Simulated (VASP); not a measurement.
Calculation: PBEsol GGA, VASP's PBE PAW potentials (set 64) (plane waves; VASP).

VASP ran on this input.

**INCAR**
```
SYSTEM = MoS
PREC = Accurate; ENCUT = 400; LREAL = .FALSE.
LASPH = .TRUE.; ICHARG = 11
EDIFF = 1E-7; NELM = 100; ALGO = Normal
LMAXMIX = 4
ISMEAR = 0; SIGMA = 0.05
GGA = PS
LWAVE = .FALSE.; LCHARG = .FALSE.; LORBIT = 11
```

### KPOINTS
```
k-points along high-symmetry lines
15
Line-mode
Reciprocal
  0.000000   0.000000   0.000000 ! GAMMA
  0.000000   0.500000   0.000000 ! X

  0.000000   0.500000   0.000000 ! X
  0.500000   0.500000   0.000000 ! M

  0.500000   0.500000   0.000000 ! M
  0.000000   0.000000   0.000000 ! GAMMA

  0.000000   0.000000   0.000000 ! GAMMA
  0.500000   0.500000   0.500000 ! R

  0.500000   0.500000   0.500000 ! R
  0.000000   0.500000   0.000000 ! X

  0.500000   0.500000   0.500000 ! R
  0.500000   0.500000   0.000000 ! M
```

File POSCAR:
```
MoS
1
    2.9696131010    -0.0000000000    -0.0000000000
   -0.0000000000     2.9696131010    -0.0000000000
    0.0000000000     0.0000000000     2.9696131010
Mo S
1 1
Direct
  0.0000000000   0.0000000000   0.0000000000
  0.5000000000   0.5000000000   0.5000000000
```

POTCAR, in this order: Mo_sv S (PBE.64 set). Program: vasp_std. Read from the step before: CHGCAR.

The resulting files:

**OSZICAR**
```
       N       E                     dE             d eps       ncg     rms          rms(c)
DAV:   1     0.108766352812E+03    0.10877E+03   -0.98938E+03  2566   0.117E+03
DAV:   2    -0.137759370677E+02   -0.12254E+03   -0.11977E+03  3048   0.319E+02
DAV:   3    -0.165254394457E+02   -0.27495E+01   -0.27216E+01  3024   0.444E+01
DAV:   4    -0.165454237323E+02   -0.19984E-01   -0.19899E-01  2874   0.401E+00
DAV:   5    -0.165455923758E+02   -0.16864E-03   -0.16864E-03  2904   0.341E-01
DAV:   6    -0.165455943567E+02   -0.19809E-05   -0.19824E-05  2988   0.381E-02
DAV:   7    -0.165455943939E+02   -0.37200E-07   -0.36216E-07  2922   0.449E-03
   1 F= -.16545594E+02 E0= -.16544645E+02  d E =-.189908E-02
```

### OUTCAR
```
 val. band max:       14.2521711148   @ k =   0.3929   0.3929   0.3929

 cond. band min:      14.2776328652   @ k =   0.3929   0.5000   0.3929



 k-point     1 :       0.0000    0.0000    0.0000
  band No.  band energies     occupation
      1     -47.6005      2.00000
      2     -21.5462      2.00000
      3     -21.5462      2.00000
      4     -21.5462      2.00000
      5      -3.5680      2.00000
      6       9.1198      2.00000
      7       9.1198      2.00000
      8      11.1171      2.00000
      9      11.1171      2.00000
     10      11.1171      2.00000
     11      14.3523      0.00926
     12      14.3523      0.00926
     13      14.3523      0.00926
     14      18.2585      0.00000

 k-point     2 :       0.0000    0.0357    0.0000
  band No.  band energies     occupation
      1     -47.5999      2.00000
      2     -21.5532      2.00000
      3     -21.5456      2.00000
      4     -21.5456      2.00000
      5      -3.5478      2.00000
      6       9.0541      2.00000
      7       9.1322      2.00000
      8      11.0758      2.00000
      9      11.0758      2.00000
     10      11.1347      2.00000
     11      14.3586      0.00545
     12      14.4015      0.00007
     13      14.4015      0.00007
     14      18.3377      0.00000

 k-point     3 :       0.0000    0.0714    0.0000
  band No.  band energies     occupation
      1     -47.5982      2.00000
      2     -21.5740      2.00000
      3     -21.5437      2.00000
      4     -21.5437      2.00000
      5      -3.4879      2.00000
      6       8.8549      2.00000
      7       9.1693      2.00000
      8      10.9596      2.00000
      9      10.9596      2.00000
     10      11.2025      2.00000
     11      14.3771      0.00095
     12      14.5414      0.00000
     13      14.5414      0.00000
     14      18.5575      0.00000

 k-point     4 :       0.0000    0.1071    0.0000
  band No.  band energies     occupation
      1     -47.5954      2.00000
...
```

The density is held fixed in this step, so its total energy and stress have no physical meaning. The crystal is a metal in this run: the "val. band max" and "cond. band min" are only the filled and empty levels nearest the Fermi level among the sampled k-points, not the edges of a gap.

The structure was generated: MoS was put into the CsCl type type (Pm-3m), which need not be its known phase. It was relaxed first, which changed the volume by -31 %.
